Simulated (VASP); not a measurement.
# A VASP study of LaCoPO (LDA + U): structure first, properties next, part 3 of 7

Aim: relax LaCoPO with LDA + U, compute its properties on that cell and hold them against experiment. The start is a computed cell from the Materials Project.

VASP 6.6.1; LDA, DFT+U (Co d 5 eV), spin-polarised from a ferromagnetic start; plane waves and PAW (La, Co, P, O).

Still holding for the runs below: The magnetic state follows from one typed start and may not be the lowest. The k-mesh is coarse for a metal.

So far, moment of the cell, from the last line of the log (μB): step 2 (relaxing cell and atoms (LDA + U)) 1.39. The relaxed cell has a = 3.908, c = 8.013 Å (conventional setting).

**3. Second relaxation**

A relaxation keeps the plane waves of the cell it began with, so it is repeated from the new cell, on a basis made for it.

INCAR reads:

```
SYSTEM = LaCoPO
PREC = Accurate
ENCUT = 520
EDIFF = 1E-06
NELM = 150
ISMEAR = 0
SIGMA = 0.05
LREAL = .FALSE.
ALGO = Normal
GGA = CA
NBANDS = 46
ISPIN = 2
MAGMOM = 0 0 2 2 0 0 0 0
LDAU = .TRUE.
LDAUTYPE = 2
LDAUL = -1 2 -1 -1
LDAUU = 0 5 0 0
LDAUJ = 0 0 0 0
LDAUPRINT = 1
LASPH = .TRUE.
LMAXMIX = 6
AMIX = 0.2
BMIX = 1E-04
AMIX_MAG = 0.8
BMIX_MAG = 1E-04
LORBIT = 11
LWAVE = .FALSE.
LCHARG = .FALSE.
KPAR = 4
IBRION = 2
NSW = 60
ISIF = 3
EDIFFG = -0.01
```

POSCAR reads:

```
LaCoPO
1.0
    3.9084862103      0.0000000000      0.0000000000
    0.0000000000      3.9084862103      0.0000000000
    0.0000000000      0.0000000000      8.0129748136
La Co P O
2 2 2 2
Direct
    0.0000000000      0.5000000000      0.8438019325
    0.5000000000      0.0000000000      0.1561980675
    0.5000000000      0.5000000000      0.5000000000
    0.0000000000      0.0000000000      0.5000000000
    0.5000000000      0.0000000000      0.6157386906
    0.0000000000      0.5000000000      0.3842613094
    0.0000000000      0.0000000000      0.0000000000
    0.5000000000      0.5000000000      0.0000000000
```

KPOINTS reads:

```
Automatic mesh
0
Gamma
6 6 3
0 0 0
```

PAW data sets: La, Co, P and O (LDA family, release 64).

The run is started by

```console
mpirun -np 4 vasp_std
```

Log:

```text
[... set-up lines as in an earlier step ...]
 entering main loop
       N       E                     dE             d eps       ncg     rms          rms(c)
DAV:   1     0.647553231044E+03    0.64755E+03   -0.23082E+04  3822   0.202E+03
DAV:   2     0.116654530944E+03   -0.53090E+03   -0.46711E+03  3936   0.367E+02
DAV:   3    -0.432141313452E+02   -0.15987E+03   -0.14709E+03  4956   0.195E+02
DAV:   4    -0.650018388904E+02   -0.21788E+02   -0.20753E+02  6402   0.802E+01
DAV:   5    -0.664324198967E+02   -0.14306E+01   -0.14203E+01  6654   0.217E+01    0.274E+01
DAV:   6    -0.622064586733E+02    0.42260E+01   -0.90480E+01  6544   0.709E+01    0.242E+01
DAV:   7    -0.587777039518E+02    0.34288E+01   -0.22265E+01  6016   0.531E+01    0.118E+01
DAV:   8    -0.593670778297E+02   -0.58937E+00   -0.91175E+00  6864   0.165E+01    0.847E+00
DAV:   9    -0.593092427609E+02    0.57835E-01   -0.15183E+00  6184   0.115E+01    0.380E+00
DAV:  10    -0.593300758478E+02   -0.20833E-01   -0.31419E-01  6432   0.378E+00    0.210E+00
DAV:  11    -0.593408637911E+02   -0.10788E-01   -0.15102E-01  6512   0.302E+00    0.662E-01
DAV:  12    -0.593425540836E+02   -0.16903E-02   -0.24687E-02  6584   0.118E+00    0.419E-01
DAV:  13    -0.593453786004E+02   -0.28245E-02   -0.87669E-03  6440   0.639E-01    0.244E-01
DAV:  14    -0.593463152553E+02   -0.93665E-03   -0.29632E-03  6256   0.366E-01    0.157E-01
DAV:  15    -0.593468822893E+02   -0.56703E-03   -0.11550E-03  6480   0.291E-01    0.980E-02
DAV:  16    -0.593470438264E+02   -0.16154E-03   -0.71010E-04  6520   0.190E-01    0.433E-02
DAV:  17    -0.593470761818E+02   -0.32355E-04   -0.17710E-04  6480   0.109E-01    0.271E-02
DAV:  18    -0.593470900975E+02   -0.13916E-04   -0.39233E-05  6576   0.438E-02    0.161E-02
DAV:  19    -0.593470991098E+02   -0.90123E-05   -0.20226E-05  6696   0.341E-02    0.102E-02
DAV:  20    -0.593471016650E+02   -0.25552E-05   -0.41748E-06  4208   0.154E-02    0.457E-03
DAV:  21    -0.593471022088E+02   -0.54376E-06   -0.31971E-06  3904   0.120E-02
   1 F= -.59347102E+02 E0= -.59346549E+02  d E =-.593471E+02  mag=     1.3916
 curvature:   0.00 expect dE= 0.000E+00 dE for cont linesearch  0.000E+00
 trial: gam= 0.00000 g(F)=  0.521E-05 g(S)=  0.633E-07 ort = 0.000E+00 (trialstep = 0.100E+01)
 search vector abs. value=  0.527E-05
 reached required accuracy - stopping structural energy minimisation
```

It took 79 s on 4 MPI ranks of AMD EPYC 7R43, shared host; peak memory 1.2 GiB; 5.2 min of CPU time.

Parts of OUTCAR (step 3):

```text
  LATTYP: Found a simple tetragonal cell.
 ALAT       =     3.9084862103
 C/A-ratio  =     2.0501479044

 Found     20 irreducible k-points:

   dimension x,y,z NGX =    30 NGY =   30 NGZ =   60
   dimension x,y,z NGXF=    60 NGYF=   60 NGZF=  120

   ENCUT  =  520.0 eV  38.22 Ry    6.18 a.u.   7.27  7.27 14.90*2*pi/ulx,y,z

   NELECT =      62.0000    total number of electrons

atom =   3  type =  2  l = 2

 onsite density matrix

spin component  1

  0.9348  0.0000 -0.0000  0.0000 -0.0000
  0.0000  0.8477 -0.0000 -0.0000 -0.0000
 -0.0000 -0.0000  0.8651  0.0000 -0.0000
  0.0000 -0.0000  0.0000  0.8477 -0.0000
 -0.0000 -0.0000 -0.0000 -0.0000  0.7913

spin component  2

  0.3256 -0.0000 -0.0000 -0.0000 -0.0000
 -0.0000  0.8208  0.0000 -0.0000  0.0000
 -0.0000  0.0000  0.8028 -0.0000 -0.0000
 -0.0000 -0.0000 -0.0000  0.8208 -0.0000
 -0.0000  0.0000 -0.0000 -0.0000  0.7590

 occupancies and eigenvectors

  o =  0.3256  v =  0.0000  0.0000  0.0000  0.0000  0.0000  1.0000  0.0000  0.0000  0.0000  0.0000      0.0000  0.0000  0.0000  0.0000  0.0000  0.0000  0.0000  0.0000  0.0000  0.0000
  o =  0.7590  v =  0.0000  0.0000  0.0000  0.0000  0.0000  0.0000  0.0000 -0.0000  0.0000 -1.0000      0.0000  0.0000  0.0000  0.0000  0.0000  0.0000  0.0000  0.0000  0.0000  0.0000
  o =  0.7913  v =  0.0000 -0.0000 -0.0000 -0.0000  1.0000  0.0000  0.0000  0.0000  0.0000  0.0000      0.0000  0.0000  0.0000  0.0000  0.0000  0.0000  0.0000  0.0000  0.0000  0.0000
  o =  0.8028  v =  0.0000  0.0000  0.0000  0.0000  0.0000  0.0000 -0.0000  1.0000 -0.0000 -0.0000      0.0000  0.0000  0.0000  0.0000  0.0000  0.0000  0.0000  0.0000  0.0000  0.0000
  o =  0.8208  v =  0.0000  0.0000  0.0000  0.0000  0.0000  0.0000  0.0121  0.0000  0.9999  0.0000      0.0000  0.0000  0.0000  0.0000  0.0000  0.0000  0.0000  0.0000  0.0000  0.0000
  o =  0.8208  v =  0.0000  0.0000  0.0000  0.0000  0.0000  0.0000 -0.9999 -0.0000  0.0121 -0.0000      0.0000  0.0000  0.0000  0.0000  0.0000  0.0000  0.0000  0.0000  0.0000  0.0000
  o =  0.8477  v =  0.0000  0.9998  0.0000  0.0177  0.0000  0.0000  0.0000  0.0000  0.0000  0.0000      0.0000  0.0000  0.0000  0.0000  0.0000  0.0000  0.0000  0.0000  0.0000  0.0000
  o =  0.8477  v =  0.0000  0.0177  0.0000 -0.9998 -0.0000  0.0000  0.0000  0.0000  0.0000  0.0000      0.0000  0.0000  0.0000  0.0000  0.0000  0.0000  0.0000  0.0000  0.0000  0.0000
  o =  0.8651  v =  0.0000 -0.0000  1.0000  0.0000  0.0000  0.0000  0.0000  0.0000  0.0000  0.0000      0.0000  0.0000  0.0000  0.0000  0.0000  0.0000  0.0000  0.0000  0.0000  0.0000
  o =  0.9348  v =  1.0000  0.0000  0.0000  0.0000  0.0000  0.0000  0.0000  0.0000  0.0000  0.0000      0.0000  0.0000  0.0000  0.0000  0.0000  0.0000  0.0000  0.0000  0.0000  0.0000

atom =   4  type =  2  l = 2

 onsite density matrix

spin component  1

  0.9348  0.0000  0.0000  0.0000  0.0000
  0.0000  0.8477  0.0000 -0.0000 -0.0000
  0.0000  0.0000  0.8651  0.0000 -0.0000
  0.0000 -0.0000  0.0000  0.8477 -0.0000
  0.0000 -0.0000 -0.0000 -0.0000  0.7913

spin component  2

  0.3256 -0.0000  0.0000 -0.0000 -0.0000
 -0.0000  0.8208 -0.0000 -0.0000 -0.0000
  0.0000 -0.0000  0.8028 -0.0000 -0.0000
 -0.0000 -0.0000 -0.0000  0.8208 -0.0000
 -0.0000 -0.0000 -0.0000 -0.0000  0.7590

 occupancies and eigenvectors

  o =  0.3256  v =  0.0000  0.0000  0.0000  0.0000  0.0000  1.0000  0.0000  0.0000  0.0000  0.0000      0.0000  0.0000  0.0000  0.0000  0.0000  0.0000  0.0000  0.0000  0.0000  0.0000
  o =  0.7590  v =  0.0000  0.0000  0.0000  0.0000  0.0000  0.0000 -0.0000  0.0000 -0.0000  1.0000      0.0000  0.0000  0.0000  0.0000  0.0000  0.0000  0.0000  0.0000  0.0000  0.0000
  o =  0.7913  v =  0.0000 -0.0000 -0.0000  0.0000 -1.0000  0.0000  0.0000  0.0000  0.0000  0.0000      0.0000  0.0000  0.0000  0.0000  0.0000  0.0000  0.0000  0.0000  0.0000  0.0000
  o =  0.8028  v =  0.0000  0.0000  0.0000  0.0000  0.0000  0.0000  0.0000  1.0000  0.0000 -0.0000      0.0000  0.0000  0.0000  0.0000  0.0000  0.0000  0.0000  0.0000  0.0000  0.0000
  o =  0.8208  v =  0.0000  0.0000  0.0000  0.0000  0.0000  0.0000  0.0000 -0.0000  1.0000  0.0000      0.0000  0.0000  0.0000  0.0000  0.0000  0.0000  0.0000  0.0000  0.0000  0.0000
  o =  0.8208  v =  0.0000  0.0000  0.0000  0.0000  0.0000  0.0000 -1.0000  0.0000  0.0000 -0.0000      0.0000  0.0000  0.0000  0.0000  0.0000  0.0000  0.0000  0.0000  0.0000  0.0000
  o =  0.8477  v =  0.0000 -0.0736 -0.0000  0.9973  0.0000  0.0000  0.0000  0.0000  0.0000  0.0000      0.0000  0.0000  0.0000  0.0000  0.0000  0.0000  0.0000  0.0000  0.0000  0.0000
  o =  0.8477  v =  0.0000  0.9973  0.0000  0.0736 -0.0000  0.0000  0.0000  0.0000  0.0000  0.0000      0.0000  0.0000  0.0000  0.0000  0.0000  0.0000  0.0000  0.0000  0.0000  0.0000
  o =  0.8651  v =  0.0000 -0.0000  1.0000  0.0000 -0.0000  0.0000  0.0000  0.0000  0.0000  0.0000      0.0000  0.0000  0.0000  0.0000  0.0000  0.0000  0.0000  0.0000  0.0000  0.0000
  o =  0.9348  v =  1.0000  0.0000  0.0000  0.0000  0.0000  0.0000  0.0000  0.0000  0.0000  0.0000      0.0000  0.0000  0.0000  0.0000  0.0000  0.0000  0.0000  0.0000  0.0000  0.0000

 E-fermi :   8.7872

 spin component 1
 k-point     1 :       0.0000    0.0000    0.0000
  band No.  band energies     occupation
    ...
     27       6.4750      1.00000
     28       6.5859      1.00000
     29       7.5064      1.00000
     30       7.5064      1.00000
     31       8.0497      1.00000
     32      10.5663      0.00000
     33      10.7967      0.00000
     34      11.1320      0.00000
     35      11.2202      0.00000
     36      11.2202      0.00000
    ...

 k-point     2 :       0.1667    0.0000    0.0000
  band No.  band energies     occupation
    ...
     27       6.3254      1.00000
     28       6.5553      1.00000
     29       6.9994      1.00000
     30       7.8189      1.00000
     31       8.0832      1.00000
     32      10.1199      0.00000
     33      10.7383      0.00000
     34      10.8832      0.00000
     35      10.9351      0.00000
     36      11.6171      0.00000
    ...

 k-point     3 :       0.3333    0.0000    0.0000
  band No.  band energies     occupation
    ...
     27       6.2656      1.00000
     28       6.3461      1.00000
     29       6.8338      1.00000
     30       7.8462      1.00000
     31       8.5287      1.00000
     32       9.5187      0.00000
     33      10.1537      0.00000
     34      10.2579      0.00000
     35      11.2678      0.00000
     36      11.6080      0.00000
    ...

 k-point     4 :       0.5000    0.0000    0.0000
  band No.  band energies     occupation
    ...
     26       5.6766      1.00000
     27       6.1737      1.00000
     28       6.1737      1.00000
     29       7.2181      1.00000
     30       7.2181      1.00000
     31       9.3366      0.00000
     32       9.3366      0.00000
     33       9.8033      0.00000
     34       9.8033      0.00000
     35      11.4513      0.00000
    ...

  Total        0.0008864      0.0008864     -0.0029888      0.0000000      0.0000000     -0.0000000
  in kB        0.0116020      0.0116020     -0.0391200      0.0000000      0.0000000     -0.0000000
  external PRESSURE =      -0.0053054 kB  Pullay stress =       0.0000000 kB

  energy-cutoff  :      520.00
  volume of cell :      122.41
      direct lattice vectors                 reciprocal lattice vectors
     3.908486210  0.000000000  0.000000000     0.255853532  0.000000000  0.000000000
     0.000000000  3.908486210  0.000000000     0.000000000  0.255853532  0.000000000
     0.000000000  0.000000000  8.012974814     0.000000000  0.000000000  0.124797597

 POSITION                                       TOTAL-FORCE (eV/Angst)
 -----------------------------------------------------------------------------------
      0.00000      1.95424      6.76136        -0.000000      0.000000     -0.006838
      1.95424      0.00000      1.25161        -0.000000      0.000000      0.006838
      1.95424      1.95424      4.00649         0.000000     -0.000000      0.000000
      0.00000      0.00000      4.00649        -0.000000      0.000000      0.000000
      1.95424      0.00000      4.93390         0.000000     -0.000000      0.002685
      0.00000      1.95424      3.07908        -0.000000      0.000000     -0.002685
      0.00000      0.00000      0.00000        -0.000000      0.000000      0.000000
      1.95424      1.95424      0.00000        -0.000000     -0.000000      0.000000
 -----------------------------------------------------------------------------------
    total drift:                                0.000000      0.000000     -0.000000

  FREE ENERGIE OF THE ION-ELECTRON SYSTEM (eV)
  ---------------------------------------------------
  free  energy   TOTEN  =       -59.3471022088 eV

  energy  without entropy=      -59.3459956872  energy(sigma->0) =      -59.34654895

 total charge
# of ion       s       p       d       f       tot
--------------------------------------------------
    1        2.040   5.675   0.736   0.272   8.724
    2        2.040   5.675   0.736   0.272   8.724
    3        0.478   0.585   7.772   0.000   8.835
    4        0.478   0.585   7.772   0.000   8.835
    5        1.037   1.479   0.000   0.000   2.516
    6        1.037   1.479   0.000   0.000   2.516
    7        1.564   3.471   0.000   0.000   5.035
    8        1.564   3.471   0.000   0.000   5.035
--------------------------------------------------
tot         10.238  22.420  17.016   0.545  50.219

 magnetization (x)
# of ion       s       p       d       f       tot
--------------------------------------------------
    1       -0.001   0.000  -0.000  -0.002  -0.003
    2       -0.001   0.000  -0.000  -0.002  -0.003
    3        0.011  -0.005   0.758   0.000   0.764
    4        0.011  -0.005   0.758   0.000   0.764
    5       -0.000  -0.012   0.000   0.000  -0.012
    6       -0.000  -0.012   0.000   0.000  -0.012
    7       -0.000  -0.001   0.000   0.000  -0.001
    8       -0.000  -0.001   0.000   0.000  -0.001
--------------------------------------------------
tot          0.020  -0.036   1.515  -0.004   1.495

[... 5 parts as in an earlier step ...]

[... 10 further parts left out ...]
```

CONTCAR:

```
LaCoPO
   1.00000000000000
     3.9084862103000000    0.0000000000000000    0.0000000000000000
     0.0000000000000000    3.9084862103000000    0.0000000000000000
     0.0000000000000000    0.0000000000000000    8.0129748135999996
  La              Co              P               O
     2     2     2     2
Direct
     0.0000000000000000    0.5000000000000000    0.8438019324999999
     0.5000000000000000    0.0000000000000000    0.1561980675000001
     0.5000000000000000    0.5000000000000000    0.5000000000000000
     0.0000000000000000    0.0000000000000000    0.5000000000000000
     0.5000000000000000    0.0000000000000000    0.6157386905999971
     0.0000000000000000    0.5000000000000000    0.3842613094000029
     0.0000000000000000    0.0000000000000000    0.0000000000000000
     0.5000000000000000    0.5000000000000000    0.0000000000000000
```

Little changed from the start: no atom moved by 0.005 Å and no cell edge by 0.1 %.

Numbers from this step:

| Property | Result |
| --- | --- |
| free energy (TOTEN) | -59.3471 eV |
| energy at zero smearing | -59.3465 eV |
| pressure | -5.31e-4 GPa |
| moment of the cell, from the last line of the log | 1.392 μB |
| SCF cycles over all ionic steps | 21 |

It ends with a largest force of 0.007 eV/Å and a pressure of 0.00 GPa. The volume moved by under 0.01 %: the run met its threshold at the first step.

(Continued in part 4 of 7.)

[Lines on the potential files, build, host, timing and source positions are cut from VASP's logs without a mark.]

[Logs are printed without paths, hosts, clocks, repeated set-up lines and the standing remarks that a program may print on its own settings, such as how far it seeks lower states.]

[Hosts, paths, dates, database ids (printed as entryN), source tags and the programs' standing remarks are cut or masked in the printed files.]

[A measured line is paired with the nearest computed mode of its activity, which favours agreement.]

[In band tables of VASP the shares of atoms and orbitals are scaled to a sum of 1 inside the atoms' spheres.]
